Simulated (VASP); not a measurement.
OSZICAR of a VASP run on Ca:

File OSZICAR:
```
       N       E                     dE             d eps       ncg     rms          rms(c)
DAV:   1    -0.101410210482E+02   -0.10141E+02   -0.15662E-04  1240   0.428E-02    0.122E-02
DAV:   2    -0.101410115587E+02    0.94895E-05   -0.46734E-04  1104   0.700E-02    0.107E-02
DAV:   3    -0.101409926882E+02    0.18870E-04   -0.95595E-05  1028   0.341E-02    0.122E-03
DAV:   4    -0.101409929385E+02   -0.25025E-06   -0.36118E-06   848   0.524E-03
   1 F= -.10140993E+02 E0= -.10140428E+02  d E =-.169623E-02
```

Problem. Which electronic solver shows in the log?

Solution. It is blocked Davidson (ALGO = Normal, or the opening steps of other solvers). The INCAR had ALGO = Normal.

Problem. Can the final energy be trusted as converged?

Solution. The calculation finished and met its thresholds. It stopped with EDIFF = 1E-6, NELM = 100 (PBE GGA, plane waves, VASP's PBE PAW potentials (set 64)).

The cell is a thin slab with vacuum, built from Ca (fcc): (110) face.
